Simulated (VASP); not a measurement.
Level of theory: PBE GGA, VASP's PBE PAW potentials (set 64) (plane waves; VASP 6.6.1).

The input files of a VASP run:

**POSCAR**
```
SbPt
1
    2.5527390000    -6.7457040000     0.0000000000
    2.5527390000     6.7457040000     0.0000000000
    0.0000000000     0.0000000000     5.0307350000
Sb Pt
2 2
Direct
  0.5640000000   0.4360000000   0.2500000000
  0.4360000000   0.5640000000   0.7500000000
  0.8547500000   0.1452500000   0.2500000000
  0.1452500000   0.8547500000   0.7500000000
```

**INCAR**
```
SYSTEM = SbPt
PREC = Accurate
ENCUT = 300
EDIFF = 1E-6
NELM = 100
ALGO = Normal
LREAL = .FALSE.
LASPH = .TRUE.
ISMEAR = -1
SIGMA = 0.1
GGA = PE
LMAXMIX = 6
LWAVE = .FALSE.
LCHARG = .FALSE.
ISIF = 3
IBRION = 2
NSW = 50
EDIFFG = -0.01
```

**KPOINTS**
```
Automatic mesh
0
Gamma
3 3 3
0 0 0
```

POTCAR, in this order: Sb Pt (PBE.64 set). Program: vasp_std.

The run wrote:

### OSZICAR
```
...
  38 F= -.21946267E+02 E0= -.21910313E+02  d E =-.212835E-01
       N       E                     dE             d eps       ncg     rms          rms(c)
DAV:   1    -0.219580943289E+02   -0.11827E-01   -0.30617E-01   310   0.385E+00    0.453E-01
DAV:   2    -0.219533438721E+02    0.47505E-02   -0.25990E-02   344   0.132E+00    0.215E-01
DAV:   3    -0.219526339560E+02    0.70992E-03   -0.20065E-03   325   0.363E-01    0.104E-01
DAV:   4    -0.219523931113E+02    0.24084E-03   -0.66569E-04   363   0.154E-01    0.306E-02
DAV:   5    -0.219523909078E+02    0.22035E-05   -0.39759E-05   325   0.456E-02    0.216E-02
DAV:   6    -0.219523907260E+02    0.18183E-06   -0.39403E-06   305   0.150E-02
  39 F= -.21952391E+02 E0= -.21916629E+02  d E =-.612402E-02
       N       E                     dE             d eps       ncg     rms          rms(c)
DAV:   1    -0.220006581123E+02   -0.48267E-01   -0.22771E+00   310   0.105E+01    0.123E+00
DAV:   2    -0.219651812867E+02    0.35477E-01   -0.19471E-01   333   0.362E+00    0.593E-01
DAV:   3    -0.219598257084E+02    0.53556E-02   -0.15330E-02   322   0.998E-01    0.287E-01
DAV:   4    -0.219580342932E+02    0.17914E-02   -0.49216E-03   363   0.419E-01    0.859E-02
DAV:   5    -0.219580190508E+02    0.15242E-04   -0.30628E-04   325   0.126E-01    0.592E-02
DAV:   6    -0.219580198896E+02   -0.83873E-06   -0.31551E-05   324   0.427E-02    0.632E-03
DAV:   7    -0.219580200559E+02   -0.16630E-06   -0.16667E-06   224   0.916E-03
  40 F= -.21958020E+02 E0= -.21922667E+02  d E =-.117534E-01
       N       E                     dE             d eps       ncg     rms          rms(c)
DAV:   1    -0.219590431345E+02   -0.10232E-02   -0.46584E-02   310   0.149E+00    0.176E-01
DAV:   2    -0.219583296446E+02    0.71349E-03   -0.39223E-03   344   0.512E-01    0.812E-02
DAV:   3    -0.219582188373E+02    0.11081E-03   -0.30882E-04   325   0.143E-01    0.382E-02
DAV:   4    -0.219581840846E+02    0.34753E-04   -0.10152E-04   363   0.604E-02    0.116E-02
DAV:   5    -0.219581842223E+02   -0.13765E-06   -0.59692E-06   316   0.175E-02
  41 F= -.21958184E+02 E0= -.21922787E+02  d E =-.119175E-01
       N       E                     dE             d eps       ncg     rms          rms(c)
DAV:   1    -0.219601420524E+02   -0.19580E-02   -0.55017E-02   307   0.163E+00    0.126E-01
DAV:   2    -0.219597253593E+02    0.41669E-03   -0.90443E-04   352   0.207E-01    0.640E-02
DAV:   3    -0.219595824843E+02    0.14288E-03   -0.35556E-04   346   0.128E-01    0.157E-02
DAV:   4    -0.219595835124E+02   -0.10281E-05   -0.17297E-05   336   0.276E-02    0.866E-03
DAV:   5    -0.219595836884E+02   -0.17601E-06   -0.78797E-07   158   0.666E-03
  42 F= -.21959584E+02 E0= -.21924573E+02  d E =-.139947E-02
       N       E                     dE             d eps       ncg     rms          rms(c)
DAV:   1    -0.219653462434E+02   -0.57627E-02   -0.34282E-01   307   0.408E+00    0.315E-01
DAV:   2    -0.219627392614E+02    0.26070E-02   -0.56437E-03   355   0.516E-01    0.160E-01
DAV:   3    -0.219618427283E+02    0.89653E-03   -0.22271E-03   343   0.320E-01    0.393E-02
DAV:   4    -0.219618480934E+02   -0.53651E-05   -0.10820E-04   330   0.687E-02    0.214E-02
DAV:   5    -0.219618484033E+02   -0.30994E-06   -0.53712E-06   319   0.161E-02
  43 F= -.21961848E+02 E0= -.21927721E+02  d E =-.366418E-02
       N       E                     dE             d eps       ncg     rms          rms(c)
DAV:   1    -0.219750851585E+02   -0.13237E-01   -0.13685E+00   307   0.816E+00    0.633E-01
DAV:   2    -0.219645997241E+02    0.10485E-01   -0.22671E-02   358   0.104E+00    0.320E-01
DAV:   3    -0.219609934508E+02    0.36063E-02   -0.89883E-03   343   0.642E-01    0.778E-02
DAV:   4    -0.219610135582E+02   -0.20107E-04   -0.43513E-04   333   0.137E-01    0.415E-02
DAV:   5    -0.219610140324E+02   -0.47418E-06   -0.18135E-05   327   0.276E-02    0.949E-03
DAV:   6    -0.219610144562E+02   -0.42382E-06   -0.16731E-06   198   0.102E-02
  44 F= -.21961014E+02 E0= -.21928159E+02  d E =-.283023E-02
       N       E                     dE             d eps       ncg     rms          rms(c)
DAV:   1    -0.219677375486E+02   -0.67235E-02   -0.51748E-01   307   0.502E+00    0.389E-01
DAV:   2    -0.219637629550E+02    0.39746E-02   -0.85103E-03   358   0.638E-01    0.198E-01
DAV:   3    -0.219623845358E+02    0.13784E-02   -0.34372E-03   346   0.396E-01    0.479E-02
DAV:   4    -0.219623899671E+02   -0.54312E-05   -0.16501E-04   322   0.841E-02    0.260E-02
DAV:   5    -0.219623886948E+02    0.12723E-05   -0.65735E-06   346   0.162E-02    0.630E-03
DAV:   6    -0.219623886940E+02    0.79717E-09   -0.34829E-07   158   0.407E-03
  45 F= -.21962389E+02 E0= -.21928848E+02  d E =-.420447E-02
       N       E                     dE             d eps       ncg     rms          rms(c)
DAV:   1    -0.219631979530E+02   -0.80926E-03   -0.22088E-02   307   0.112E+00    0.143E-01
DAV:   2    -0.219627301742E+02    0.46778E-03   -0.24656E-03   336   0.413E-01    0.621E-02
DAV:   3    -0.219626683170E+02    0.61857E-04   -0.17226E-04   316   0.107E-01    0.291E-02
DAV:   4    -0.219626487251E+02    0.19592E-04   -0.59437E-05   325   0.449E-02    0.842E-03
DAV:   5    -0.219626481909E+02    0.53419E-06   -0.36787E-06   286   0.143E-02
  46 F= -.21962648E+02 E0= -.21929082E+02  d E =-.259497E-03
       N       E                     dE             d eps       ncg     rms          rms(c)
DAV:   1    -0.219630278135E+02   -0.37909E-03   -0.12695E-02   307   0.846E-01    0.108E-01
DAV:   2    -0.219627591620E+02    0.26865E-03   -0.14203E-03   336   0.313E-01    0.472E-02
DAV:   3    -0.219627235588E+02    0.35603E-04   -0.99679E-05   316   0.815E-02    0.220E-02
DAV:   4    -0.219627120552E+02    0.11504E-04   -0.34155E-05   325   0.340E-02    0.643E-03
DAV:   5    -0.219627116789E+02    0.37638E-06   -0.19918E-06   197   0.109E-02
  47 F= -.21962712E+02 E0= -.21929118E+02  d E =-.322985E-03
       N       E                     dE             d eps       ncg     rms          rms(c)
DAV:   1    -0.219636087267E+02   -0.89667E-03   -0.27021E-02   307   0.126E+00    0.185E-01
DAV:   2    -0.219629282105E+02    0.68052E-03   -0.43708E-03   319   0.552E-01    0.749E-02
DAV:   3    -0.219628406396E+02    0.87571E-04   -0.31123E-04   322   0.145E-01    0.355E-02
DAV:   4    -0.219628245648E+02    0.16075E-04   -0.79260E-05   352   0.457E-02    0.113E-02
DAV:   5    -0.219628247737E+02   -0.20895E-06   -0.67293E-06   338   0.190E-02
  48 F= -.21962825E+02 E0= -.21929473E+02  d E =-.113095E-03
       N       E                     dE             d eps       ncg     rms          rms(c)
DAV:   1    -0.219628490361E+02   -0.24471E-04   -0.63583E-04   307   0.193E-01    0.290E-02
DAV:   2    -0.219628325655E+02    0.16471E-04   -0.10023E-04   319   0.836E-02    0.110E-02
DAV:   3    -0.219628301157E+02    0.24497E-05   -0.71775E-06   319   0.219E-02    0.562E-03
DAV:   4    -0.219628290912E+02    0.10245E-05   -0.19013E-06   243   0.748E-03    0.168E-03
DAV:   5    -0.219628289372E+02    0.15394E-06   -0.23042E-07   152   0.341E-03
  49 F= -.21962829E+02 E0= -.21929438E+02  d E =-.117258E-03
       N       E                     dE             d eps       ncg     rms          rms(c)
DAV:   1    -0.219628647969E+02   -0.35706E-04   -0.47768E-03   307   0.405E-01    0.223E-02
DAV:   2    -0.219628571566E+02    0.76403E-05   -0.10799E-04   339   0.803E-02    0.109E-02
DAV:   3    -0.219628547494E+02    0.24072E-05   -0.68519E-06   347   0.194E-02    0.565E-03
DAV:   4    -0.219628535353E+02    0.12141E-05   -0.23221E-06   207   0.105E-02    0.196E-03
DAV:   5    -0.219628534929E+02    0.42415E-07   -0.25377E-07   152   0.347E-03
  50 F= -.21962853E+02 E0= -.21929460E+02  d E =-.245557E-04
```

### OUTCAR
```
------------------------ aborting loop because EDIFF is reached ----------------------------------------
  FORCE on cell =-STRESS in cart. coord.  units (eV):
  Direction    XX          YY          ZZ          XY          YZ          ZX
  --------------------------------------------------------------------------------------
  Total        0.0043565     -0.0060697      0.0227714      0.0000000      0.0000000      0.0000000
  in kB        0.0864351     -0.1204251      0.4517914      0.0000000      0.0000000      0.0000000
  external PRESSURE =       0.1392672 kB  Pullay stress =       0.0000000 kB
  volume of cell :       80.75
      direct lattice vectors                 reciprocal lattice vectors
     1.895995483 -5.402210431 -0.000000000     0.263713708 -0.092554706  0.000000000
     1.895995483  5.402210431  0.000000000     0.263713708  0.092554706 -0.000000000
     0.000000000  0.000000000  3.942067681     0.000000000 -0.000000000  0.253673981
 POSITION                                       TOTAL-FORCE (eV/Angst)
 -----------------------------------------------------------------------------------
      1.89600     -1.56681      0.98552         0.000000      0.002685      0.000000
      1.89600      1.56681      2.95655         0.000000     -0.002685     -0.000000
      1.89600     -4.33752      0.98552         0.000000      0.008850      0.000000
      1.89600      4.33752      2.95655         0.000000     -0.008850     -0.000000
 -----------------------------------------------------------------------------------
    total drift:                                0.000000      0.000000      0.000000
  FREE ENERGIE OF THE ION-ELECTRON SYSTEM (eV)
  ---------------------------------------------------
  free  energy   TOTEN  =       -21.9628534929 eV

  energy  without entropy=      -21.8960664898  energy(sigma->0) =      -21.92945999

 reached required accuracy - stopping structural energy minimisation
```
(Selected blocks of OUTCAR.)

**CONTCAR**
```
SbPt
   1.00000000000000
     1.8959954829755195   -5.4022104313934101   -0.0000000000000000
     1.8959954829755195    5.4022104313934101    0.0000000000000000
     0.0000000000000000    0.0000000000000000    3.9420676805497439
  Sb              Pt
     2     2
Direct
     0.6450154310522775    0.3549845689477225    0.2500000000000000
     0.3549845689477225    0.6450154310522775    0.7500000000000000
     0.9014580815476283    0.0985419184523722    0.2500000000000000
     0.0985419184523722    0.9014580815476283    0.7500000000000000
```

**OUTCAR**
```
 val. band max:        9.7980547133   @ k =   0.3333  -0.0000   0.3333

 cond. band min:      10.0230385061   @ k =   0.3333   0.3333   0.3333


 Fermi energy:         9.9442137920

 k-point     1 :       0.0000    0.0000    0.0000
  band No.  band energies     occupation
      1      -2.6544      2.00000
      2       0.3711      2.00000
      3       4.3620      2.00000
      4       5.5541      2.00000
      5       5.8443      2.00000
      6       5.8792      2.00000
      7       6.3945      2.00000
      8       6.5346      2.00000
      9       6.6629      2.00000
     10       7.1439      2.00000
     11       7.9284      2.00000
     12       8.0356      2.00000
     13       8.0700      2.00000
     14       8.0843      2.00000
     15       9.7362      1.77788
     16      10.5087      0.00705
     17      11.2763      0.00000
     18      11.7736      0.00000
     19      13.0597      0.00000

 k-point     2 :       0.3333   -0.0000    0.0000
  band No.  band energies     occupation
      1      -1.3541      2.00000
      2       0.7065      2.00000
      3       3.7085      2.00000
      4       4.3343      2.00000
      5       4.7239      2.00000
      6       5.0972      2.00000
      7       5.7529      2.00000
      8       6.1951      2.00000
      9       6.8340      2.00000
     10       7.2545      2.00000
     11       7.4365      2.00000
     12       7.8918      2.00000
     13       7.9910      2.00000
     14       8.4127      2.00000
     15       9.3898      1.99221
     16      11.2999      0.00000
     17      12.4501      0.00000
     18      13.5706      0.00000
     19      13.6188      0.00000

 k-point     3 :       0.3333    0.3333    0.0000
  band No.  band energies     occupation
      1      -0.6387      2.00000
      2      -0.1378      2.00000
      3       2.8697      2.00000
      4       4.6523      2.00000
      5       5.1941      2.00000
      6       5.5003      2.00000
      7       5.8453      2.00000
...
```

At this cut-off the stress carries a Pulay error, which pulls relaxed volumes low. Energy and stress use the plane-wave basis of the starting cell. Unless said otherwise, spin-orbit coupling is left out, though it shifts the bands of the heavy elements here.

The structure was generated: SbPt was put into an ordered model structure, which need not be its known phase. This run relaxes it. Symmetry was kept, so distortions that lower it aren't found. The k-mesh is coarse (spacing up to 0.59 per Å, 2π included), so the numbers may not be converged in it. The run is one of a series of settings (EDIFFG = -0.01, IBRION = 2, ISIF = 3, NSW = 50 against the base run), some of them coarse on purpose.
